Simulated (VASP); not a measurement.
# CF4 in VASP: a series of runs, part 2 of 2

VASP 6.6.1. Earlier steps stand in the parts before.

## (4) Single point, PBE+D3(BJ)

Contents of INCAR:

```
SYSTEM = CF4
  PREC = Accurate
  ENCUT = 520
  EDIFF = 1E-6
  ISMEAR = -1
  SIGMA = 0.05
  LREAL = Auto
  LASPH = .True.
  NELM = 60
  ALGO = Normal
  ISIF = 2
  LWAVE = .False.
  LCHARG = .False.
  GGA = PE
  IVDW = 12
  NBANDS = 154
```

Contents of KPOINTS:

```
regular mesh
0
Gamma
  1 1 1
  0 0 0
```

Contents of POSCAR:

```
CF4
1.0
    8.9958830000      0.0000000000      0.0000000000
    0.0000000000      8.9958830000      0.0000000000
    0.0000000000      0.0000000000      8.9958830000
C F
8 32
Direct
    0.1899535599      0.2356188937      0.8271005748
    0.5653252716      0.8092813124      0.6848799612
    0.7344804284      0.8796023692      0.1543261512
    1.0505694661      0.6887928622      0.6256195195
    0.2831295160      0.8969769838      0.3526835554
    0.4905466200      0.3784175495      0.3814633872
    0.6269423468      0.2128418077      0.8664407930
   -0.0218877902      0.2739030732      0.3779395530
    0.2379977596      0.3546733545      0.7386490020
    0.2216013703      0.2370639992      0.9702438327
    0.0443313903      0.2265703100      0.8265669974
    0.2501255296      0.1183319081      0.7635270490
    0.5982625608      0.9338938712      0.6023866695
    0.6706956949      0.7904615923      0.7899835958
    0.4300522806      0.8224317724      0.7452853711
    0.5698717958      0.6903046649      0.5913705192
    0.6492747849      0.9560262178      0.2380644568
    0.8476988863      0.8185411037      0.2294938696
    0.6690949627      0.7633491898      0.0761237113
    0.8077583935      0.9809042648      0.0576597094
    0.9017902967      0.6670162340      0.6112018131
    1.1069063482      0.8258555608      0.6262086779
    1.1008369051      0.6312665472      0.7596141479
    1.1163106501      0.6002968247      0.5155914100
    0.3396442573      0.9018903425      0.2134420823
    0.3451467744      0.7714084321      0.4210703941
    0.3490596754      1.0133969061      0.4265729112
    0.1419538249      0.9008898849      0.3559183684
    0.3761276130      0.4233825629      0.4698371466
    0.4445922652      0.3049839577      0.2604191273
    0.5874576181      0.4965604822      0.3455358412
    0.5715948062      0.2752259006      0.4676472560
    0.6816006833      0.2682338132      0.9941770030
    0.5392022106      0.1033806242      0.9107277184
    0.5594781524      0.3272052338      0.8053795275
    0.7327351856      0.1587948620      0.7795899524
   -0.1091610462      0.3890224006      0.3475478727
    0.0721663454      0.2401209531      0.2645654684
    0.0406630455      0.3148773722      0.5027633196
   -0.1053037262      0.1456777506      0.4101320571
```

Started as:

```console
cat potpaw_PBE.64/C/POTCAR potpaw_PBE.64/F/POTCAR > POTCAR
mpirun -np 1 vasp_gam > vasp.out
```

It took 93 s on 1 thread of AMD EPYC 9R45 (Zen 5), shared host; peak memory 0.59 GiB.

The run converged. Its results:

| Property | Result |
| --- | --- |
| Free energy | -203.8522 eV |
| Pressure | -0.6 GPa |
| Largest force | 4.981 eV/Å |
| Band gap on the k mesh | 8.35 eV, direct |
| Dispersion energy per atom | -0.030 eV |

Forces in eV/Å, atoms in the order of the input:
```
C    0.083  0.689 -1.246
C    0.727  0.077 -1.045
C    3.091 -0.811 -2.685
C    1.603 -2.851  0.706
C    4.933 -0.246  0.640
C    1.685 -0.575  1.591
C    0.862  0.427  1.743
C   -1.329 -1.207  0.304
F   -0.480 -0.614  1.845
F    1.651  0.940  0.952
F   -1.777  0.215 -1.041
F    0.500 -1.316 -0.405
F   -0.269 -0.747  0.699
F   -0.505  0.206 -0.261
F    0.276 -0.025  0.021
F   -0.102  0.392  0.572
F   -1.777  0.464  1.043
F   -0.001 -0.398  0.773
F    0.056  1.789  0.905
F   -1.224 -1.151  0.251
F    1.134  1.188  0.247
F   -1.272  0.202 -0.690
F   -1.020  0.069 -0.668
F   -0.675  1.467  0.802
F   -0.721 -0.212 -0.217
F   -1.238  0.742 -0.801
F   -1.037 -0.024 -0.088
F   -1.989 -0.005 -0.134
F    0.853  0.089 -1.308
F   -0.051  0.884  0.231
F   -1.857 -1.704  0.343
F   -0.606  1.273 -0.999
F    1.243  0.297  0.740
F   -1.332 -0.862 -0.590
F   -1.121  0.315 -1.356
F    0.426  0.008 -0.477
F   -0.803 -0.019 -1.495
F   -0.414  0.447  0.848
F    1.869 -0.554  0.986
F    0.607  1.142 -0.735
```

Stress tensor (GPa, compression positive):
```
 0.46 -1.11  1.30
-1.11 -1.91  0.26
 1.30  0.26 -0.29
```

Levels at points of the mesh, in eV from the valence-band top:
| k point | band 125 | band 126 | band 127 | band 128 | band 129 | band 130 | band 131 | band 132 |
| --- | --- | --- | --- | --- | --- | --- | --- | --- |
| (0.00, 0.00, 0.00) | -0.10 | -0.06 | -0.05 | 0.00 | 8.35 | 9.94 | 10.09 | 10.17 |

Expect the measured gap to be larger: semilocal functionals such as PBE lack the derivative discontinuity.

## (5) Single point, PBE+D3(BJ)

Edit INCAR of step 4 so:

```diff
@@ -8,3 +8,3 @@
   LASPH = .True.
-  NELM = 60
+  NELM = 80
   ALGO = Normal
```

KPOINTS is that of step 4.

Contents of POSCAR:

```
CF4
1.0
    8.9958830000      0.0000000000      0.0000000000
    0.0000000000      8.9958830000      0.0000000000
    0.0000000000      0.0000000000      8.9958830000
C F
8 32
Direct
    0.1773366772      0.2048826113      0.8143947626
    0.5820551468      0.8347929825      0.6663603784
    0.7382599351      0.8499554741      0.1705113328
    1.0673104575      0.6715738744      0.6582566714
    0.2824069633      0.9148184786      0.2972026204
    0.4937369683      0.3728928000      0.3804962781
    0.6327227688      0.2480801496      0.8930307342
   -0.0407075103      0.2787163862      0.4040181492
    0.2646877466      0.3024272325      0.7508990502
    0.2112521917      0.2039710832      0.9561707283
    0.0382063662      0.2530268568      0.7993212006
    0.2220126696      0.0746119086      0.7559235708
    0.5989851135      0.9423310641      0.5691270107
    0.6848688450      0.8457424357      0.7709971328
    0.4497501802      0.8388170455      0.7244313871
    0.5999633388      0.7002091957      0.6017863950
    0.6591237347      0.9524134540      0.2295272182
    0.8422852987      0.7859261842      0.2618197680
    0.6561334779      0.7504877509      0.1119289791
    0.8144392274      0.9173863199      0.0457320310
    0.9337382445      0.6232628859      0.6391812788
    1.0822728575      0.8134387697      0.6205616503
    1.1066173271      0.6753644973      0.8054684571
    1.1457796861      0.5790315414      0.5685156199
    0.3490263268      0.8935309630      0.1644196573
    0.3205355161      0.7924847400      0.3807630668
    0.3264715648      1.0385973228      0.3705139340
    0.1412312721      0.9109278100      0.2880428747
    0.4034734556      0.4003386883      0.4928810212
    0.4193140351      0.3077185419      0.2760484991
    0.5389687705      0.5006623585      0.3352200112
    0.6016530006      0.2824847766      0.4297632595
    0.6857581407      0.3177342346      1.0158758179
    0.5529529453      0.1207441226      0.9227554427
    0.5535865684      0.3447021265      0.8184077094
    0.7359033015      0.1994801400      0.8066467739
   -0.1198214783      0.3953141676      0.3682239976
    0.0534022063      0.2458680265      0.2888432408
    0.0333374723      0.2947570572      0.5311540846
   -0.1251461363      0.1480343842      0.4075864482
```

Started as:

```console
cat potpaw_PBE.64/C/POTCAR potpaw_PBE.64/F/POTCAR > POTCAR
mpirun -np 1 vasp_gam > vasp.out
```

Run time: 88 s. Hardware: 1 thread of AMD EPYC 9R45 (Zen 5), shared host; peak memory 0.61 GiB.

Results (log left out):

- Free energy: -203.8186 eV
- Pressure: 2.8 GPa
- Largest force: 4.350 eV/Å
- Band gap on the k mesh: 8.37 eV, direct
- Dispersion energy per atom: -0.029 eV

Forces in eV/Å, atoms in the order of the input:
```
C    1.360  0.376  0.013
C    0.835 -1.331 -0.147
C    3.590  0.712 -2.351
C    1.407  0.333  0.503
C    2.291 -1.545  1.231
C   -0.465 -0.744  1.660
C   -0.888 -0.843  0.769
C    0.473 -3.038 -1.503
F    0.995  1.984 -1.269
F   -0.103 -0.445  2.185
F   -0.726 -1.130 -0.154
F   -1.566 -0.860 -0.254
F    0.154  0.920 -1.046
F    0.788  0.319  0.896
F   -1.854  0.280  0.851
F    0.067 -0.246 -0.607
F   -0.793  1.587  1.801
F   -0.804  0.800 -0.297
F   -1.754 -2.558 -0.752
F   -0.155 -0.546  1.667
F   -2.928 -0.171  0.529
F   -0.008  0.708 -1.249
F    0.123 -1.385 -0.466
F    1.379  0.602  0.739
F   -0.122  0.926  0.043
F    0.576  0.230  0.235
F    0.208 -0.300 -0.696
F   -3.003  0.582 -0.839
F   -1.226 -0.056  1.701
F   -1.028 -1.335 -2.089
F    1.972  2.325 -1.257
F    0.647 -0.055 -0.124
F   -0.136 -0.772 -0.022
F   -0.488  0.989  1.003
F   -1.307  1.023 -0.415
F    2.883 -0.343 -1.293
F   -0.492  0.648  0.282
F    0.483  0.863  0.384
F   -0.323  0.176 -0.503
F   -0.060  1.319  0.839
```

Stress tensor (GPa, compression positive):
```
 4.83  0.68 -0.53
 0.68  1.55 -0.64
-0.53 -0.64  1.98
```

Levels at points of the mesh, in eV from the valence-band top:
```
           k point  band 125  band 126  band 127  band 128  band 129  band 130  band 131  band 132
(0.00, 0.00, 0.00)     -0.17     -0.06     -0.06      0.00      8.37     10.17     10.19     10.28
```
